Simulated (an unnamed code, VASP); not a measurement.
# Cross-check of ZrGeTe3 between VASP and the unnamed code, part 2 of 2

Wanted: the spread between two codes on one cell, functional and k mesh. The cell is generated by rule, not measured, and may not be a known phase. The cell is taken from a series of runs on this material, whose earlier steps may have relaxed, scaled, displaced or heated it; both programs get it as it stands.

VASP 6.6.1 and the unnamed code.

So far: The starting structure; the unnamed code: zone-centre phonons, PBEsol; VASP: zone-centre phonons, PBEsol.

### Step 3. VASP: zone-centre phonons, PBEsol (continued)

Level of this step: PBEsol; plane waves and PAW (Zr_sv, Ge_d, Te); invented cell (VASP).

Numbers of over 12 decimals in the logs are rounded to 6 here.

Parts of OUTCAR (step 3):

```text
ion  position               nearest neighbor table
   1  0.000  0.000  0.000-   3 2.75   4 2.75   5 2.75   4 2.75   5 2.75   3 2.75
   2  0.500  0.500  0.500-
   3  0.500  0.000  0.000-   1 2.75   1 2.75
   4  0.000  0.000  0.500-   1 2.75   1 2.75
   5  0.000  0.500  0.000-   1 2.75   1 2.75

  LATTYP: Found a simple cubic cell.
 ALAT       =     5.4945053089

 Subroutine GETGRP returns: Found 48 space group operations
 (whereof 48 operations were pure point group operations)

The static configuration has the point symmetry O_h .

 Found     20 irreducible k-points:

   k-points           NKPTS =     20   k-points in BZ     NKDIM =     20   number of bands    NBANDS=     28

   dimension x,y,z NGX =    40 NGY =   40 NGZ =   40
   dimension x,y,z NGXF=    80 NGYF=   80 NGZF=   80

   ENCUT  =  500.0 eV  36.75 Ry    6.06 a.u.  10.02 10.02 10.02*2*pi/ulx,y,z

   NELECT =      44.0000    total number of electrons

 k-points in reciprocal lattice and weights: Automatic mesh
   0.00000000  0.00000000  0.00000000       0.005
   0.16666667  0.00000000  0.00000000       0.028
   0.33333333  0.00000000  0.00000000       0.028
   0.50000000  0.00000000  0.00000000       0.014
   0.16666667  0.16666667  0.00000000       0.056
   0.33333333  0.16666667  0.00000000       0.111
   0.50000000  0.16666667  0.00000000       0.056
   0.33333333  0.33333333  0.00000000       0.056
   0.50000000  0.33333333  0.00000000       0.056
[...]
0.50000000  0.50000000  0.33333333       0.028
   0.50000000  0.50000000  0.50000000       0.005

 average (electrostatic) potential at core
       1 -79.0708       2 -75.5331       3 -89.0817       4 -89.0817       5 -89.0817

  Total        0.0325429      0.0325429      0.0325429     -0.0000000      0.0000000      0.0000000
  in kB        0.3143262      0.3143262      0.3143262     -0.0000000      0.0000000      0.0000000
  external PRESSURE =       0.3143262 kB  Pullay stress =       0.0000000 kB

  energy-cutoff  :      500.00
  volume of cell :      165.88
      direct lattice vectors                 reciprocal lattice vectors
     5.494505309  0.000000000  0.000000000     0.182000006  0.000000000  0.000000000
     0.000000000  5.494505309  0.000000000     0.000000000  0.182000006  0.000000000
     0.000000000  0.000000000  5.494505309     0.000000000  0.000000000  0.182000006

 POSITION                                       TOTAL-FORCE (eV/Angst)
 -----------------------------------------------------------------------------------
      0.00000      0.00000      0.00000         0.000000      0.000000      0.000000
      2.74725      2.74725      2.74725         0.000000      0.000000      0.000000
      2.74725      0.00000      0.00000         0.000000      0.000000      0.000000
      0.00000      0.00000      2.74725         0.000000      0.000000      0.000000
      0.00000      2.74725      0.00000         0.000000      0.000000      0.000000
 -----------------------------------------------------------------------------------
    total drift:                               -0.000000      0.000000     -0.000000

 Eigenvectors and eigenvalues of the dynamical matrix
 ----------------------------------------------------

   1 f  =    6.494426 THz    40.805682 2PiTHz  216.630732 cm-1    26.858776 meV
             X         Y         Z           dx          dy          dz
      0.000000  0.000000  0.000000    -0.000562    0.149252    0.606772
      2.747253  2.747253  2.747253    -0.000003    0.000720    0.002929
      2.747253  0.000000  0.000000     0.000687    0.027724    0.112709
      0.000000  0.000000  2.747253    -0.000104    0.027724   -0.741188
      0.000000  2.747253  0.000000    -0.000104   -0.182315    0.112709

   2 f  =    6.494426 THz    40.805682 2PiTHz  216.630732 cm-1    26.858776 meV
             X         Y         Z           dx          dy          dz
      0.000000  0.000000  0.000000    -0.002286    0.606767   -0.149253
      2.747253  2.747253  2.747253    -0.000011    0.002929   -0.000720
      2.747253  0.000000  0.000000     0.002792    0.112708   -0.027724
      0.000000  0.000000  2.747253    -0.000425    0.112708    0.182317
      0.000000  2.747253  0.000000    -0.000425   -0.741182   -0.027724

   3 f  =    6.494426 THz    40.805682 2PiTHz  216.630732 cm-1    26.858776 meV
             X         Y         Z           dx          dy          dz
      0.000000  0.000000  0.000000    -0.624854   -0.002354    0.000000
      2.747253  2.747253  2.747253    -0.003016   -0.000011    0.000000
      2.747253  0.000000  0.000000     0.763276   -0.000437    0.000000
      0.000000  0.000000  2.747253    -0.116068   -0.000437    0.000000
      0.000000  2.747253  0.000000    -0.116068    0.002876    0.000000

   4 f  =    0.028353 THz     0.178148 2PiTHz    0.945758 cm-1     0.117259 meV
             X         Y         Z           dx          dy          dz
      0.000000  0.000000  0.000000     0.256873    0.310826    0.042185
      2.747253  2.747253  2.747253     0.236441    0.286102    0.038829
      2.747253  0.000000  0.000000     0.304216    0.369987    0.050214
      0.000000  0.000000  2.747253     0.305765    0.369987    0.049959
      0.000000  2.747253  0.000000     0.305765    0.368112    0.050214

   5 f  =    0.028353 THz     0.178148 2PiTHz    0.945758 cm-1     0.117259 meV
             X         Y         Z           dx          dy          dz
      0.000000  0.000000  0.000000    -0.030223   -0.029746    0.403209
      2.747253  2.747253  2.747253    -0.027819   -0.027380    0.371137
      2.747253  0.000000  0.000000    -0.035793   -0.035408    0.479955
      0.000000  0.000000  2.747253    -0.035975   -0.035408    0.477522
      0.000000  2.747253  0.000000    -0.035975   -0.035229    0.479955

   6 f  =    0.028353 THz     0.178148 2PiTHz    0.945758 cm-1     0.117259 meV
             X         Y         Z           dx          dy          dz
      0.000000  0.000000  0.000000    -0.312216    0.258609   -0.004324
      2.747253  2.747253  2.747253    -0.287381    0.238038   -0.003980
      2.747253  0.000000  0.000000    -0.369758    0.307831   -0.005146
      0.000000  0.000000  2.747253    -0.371642    0.307831   -0.005120
      0.000000  2.747253  0.000000    -0.371642    0.306271   -0.005146

   7 f/i=    1.492515 THz     9.377751 2PiTHz   49.784958 cm-1     6.172545 meV
             X         Y         Z           dx          dy          dz
      0.000000  0.000000  0.000000    -0.006190   -0.018195   -0.661685
      2.747253  2.747253  2.747253     0.003183    0.009355    0.340191
      2.747253  0.000000  0.000000    -0.004029    0.009917    0.360648
      0.000000  0.000000  2.747253     0.003374    0.009917   -0.430659
      0.000000  2.747253  0.000000     0.003374   -0.011842    0.360648

   8 f/i=    1.492515 THz     9.377751 2PiTHz   49.784958 cm-1     6.172545 meV
             X         Y         Z           dx          dy          dz
      0.000000  0.000000  0.000000    -0.113034   -0.651966    0.018986
      2.747253  2.747253  2.747253     0.058114    0.335194   -0.009761
      2.747253  0.000000  0.000000    -0.073569    0.355350   -0.010348
      0.000000  0.000000  2.747253     0.061609    0.355350    0.012357
      0.000000  2.747253  0.000000     0.061609   -0.424333   -0.010348

   9 f/i=    1.492515 THz     9.377751 2PiTHz   49.784958 cm-1     6.172545 meV
             X         Y         Z           dx          dy          dz
      0.000000  0.000000  0.000000     0.652213   -0.113164   -0.002990
      2.747253  2.747253  2.747253    -0.335321    0.058181    0.001537
      2.747253  0.000000  0.000000     0.424494    0.061680    0.001630
      0.000000  0.000000  2.747253    -0.355485    0.061680   -0.001946
      0.000000  2.747253  0.000000    -0.355485   -0.073653    0.001630

  10 f/i=    2.346669 THz    14.744554 2PiTHz   78.276442 cm-1     9.705037 meV
             X         Y         Z           dx          dy          dz
      0.000000  0.000000  0.000000     0.000000   -0.000000    0.000000
      2.747253  2.747253  2.747253    -0.000000    0.000000   -0.000000
      2.747253  0.000000  0.000000     0.000000    0.126089    0.194217
      0.000000  0.000000  2.747253    -0.668118   -0.126089    0.000000
      0.000000  2.747253  0.000000     0.668118   -0.000000   -0.194217

  11 f/i=    2.346669 THz    14.744554 2PiTHz   78.276442 cm-1     9.705037 meV
             X         Y         Z           dx          dy          dz
      0.000000  0.000000  0.000000    -0.000000    0.000000   -0.000000
      2.747253  2.747253  2.747253    -0.000000   -0.000000    0.000000
      2.747253  0.000000  0.000000    -0.000000   -0.046611    0.679833
      0.000000  0.000000  2.747253     0.188825    0.046611   -0.000000
      0.000000  2.747253  0.000000    -0.188825    0.000000   -0.679833

  12 f/i=    2.346669 THz    14.744554 2PiTHz   78.276442 cm-1     9.705037 meV
             X         Y         Z           dx          dy          dz
      0.000000  0.000000  0.000000     0.000000   -0.000000   -0.000000
      2.747253  2.747253  2.747253    -0.000000    0.000000    0.000000
      2.747253  0.000000  0.000000     0.000000   -0.694211   -0.010370
      0.000000  0.000000  2.747253    -0.134028    0.694211   -0.000000
      0.000000  2.747253  0.000000     0.134028   -0.000000    0.010370

  13 f/i=    3.480169 THz    21.866549 2PiTHz  116.085952 cm-1    14.392817 meV
             X         Y         Z           dx          dy          dz
      0.000000  0.000000  0.000000    -0.082157   -0.015156    0.000153
      2.747253  2.747253  2.747253    -0.848752   -0.156571    0.001582
      2.747253  0.000000  0.000000     0.034473    0.063739   -0.000644
      0.000000  0.000000  2.747253     0.345520    0.063739   -0.000064
      0.000000  2.747253  0.000000     0.345520    0.006359   -0.000644

  14 f/i=    3.480169 THz    21.866549 2PiTHz  116.085952 cm-1    14.392817 meV
             X         Y         Z           dx          dy          dz
      0.000000  0.000000  0.000000    -0.015139    0.082016   -0.004853
      2.747253  2.747253  2.747253    -0.156397    0.847304   -0.050136
      2.747253  0.000000  0.000000     0.006352   -0.344931    0.020410
      0.000000  0.000000  2.747253     0.063668   -0.344931    0.002036
      0.000000  2.747253  0.000000     0.063668   -0.034414    0.020410

  15 f/i=    3.480169 THz    21.866549 2PiTHz  116.085952 cm-1    14.392817 meV
             X         Y         Z           dx          dy          dz
      0.000000  0.000000  0.000000     0.000730   -0.004800   -0.083402
      2.747253  2.747253  2.747253     0.007542   -0.049591   -0.861615
      2.747253  0.000000  0.000000    -0.000306    0.020188    0.350757
      0.000000  0.000000  2.747253    -0.003070    0.020188    0.034995
      0.000000  2.747253  0.000000    -0.003070    0.002014    0.350757

 ELASTIC MODULI CONTR FROM IONIC RELAXATION (kBar)
 Direction    XX          YY          ZZ          XY          YZ          ZX
 --------------------------------------------------------------------------------
 XX           0.0000      0.0000      0.0000      0.0000      0.0000      0.0000
 YY           0.0000      0.0000      0.0000      0.0000      0.0000      0.0000
 ZZ           0.0000      0.0000      0.0000      0.0000      0.0000      0.0000
 XY           0.0000      0.0000      0.0000      0.0000      0.0000      0.0000
 YZ           0.0000      0.0000      0.0000      0.0000      0.0000      0.0000
 ZX           0.0000      0.0000      0.0000      0.0000      0.0000      0.0000
 --------------------------------------------------------------------------------
```

The k-mesh is coarse for a metal.

### Step 4. Differences

Known differences besides the potentials themselves: the data sets hold 74 valence electrons in the unnamed code (on its default PAW (the set named soft_2) files) and 44 in VASP; the cutoff is 420 eV in the unnamed code and 500 eV in VASP; the unnamed code makes its cores anew for this functional, VASP keeps those of its PBE data sets. Total energies have different zeros and are not compared.

Both answers:

```csv
quantity,unnamed code,VASP,difference
"optical mode 1 to 3 (imaginary, printed as negative) (cm⁻¹)",-118.0,-116.1,-1.9
"optical mode 4 to 6 (imaginary, printed as negative) (cm⁻¹)",-79.7,-78.3,-1.4
"optical mode 7 to 9 (imaginary, printed as negative) (cm⁻¹)",-52.2,-49.8,-2.4
optical mode 10 to 12 (cm⁻¹),215.6,216.6,-0.50 %
```

Modes are paired by rising frequency, not by their patterns, so a pair may set unlike modes beside each other; they are those without the splitting of longitudinal modes.

### Step 5. Results

| Item | Value |
| --- | --- |
| r.m.s. difference of the optical zone-centre modes, each program's sorted by frequency (zone-centre phonons, PBEsol) | 1.8 cm⁻¹ |

In words: The r.m.s. difference of the optical zone-centre modes, each program's sorted by frequency is 1.8 cm⁻¹ (zone-centre phonons, PBEsol). The data sets hold unlike numbers of valence electrons (74 in the unnamed code and 44 in VASP), so part of the differences may come from the potentials. Such differences can come from data sets, numerical settings and the points named under the comparisons, not from the functional's error against experiment.

Measured cost of the runs behind these results (DFPT phonons, PBEsol, ZrGeTe3, 5 atoms, k-mesh 6×6×6), on shared hosts:

| program | cutoff | hardware | wall time |
| --- | --- | --- | --- |
| VASP | 500 eV | 2 MPI ranks of AMD EPYC 9R45 (Zen 5) | not given |
| unnamed code | 420 eV | 8 threads of Arm Neoverse V2 | 32 s |

[Lines on the potential files, build, host, timing and source positions are cut from VASP's logs without a mark.]

[Logs are printed without paths, hosts, clocks, repeated set-up lines and the standing remarks that a program may print on its own settings, such as how far it seeks lower states.]

[Hosts, paths, dates, database ids (printed as entryN), source tags and the programs' standing remarks are cut or masked in the printed files.]

[VASP runs that did not converge can be left out without a line of their own.]
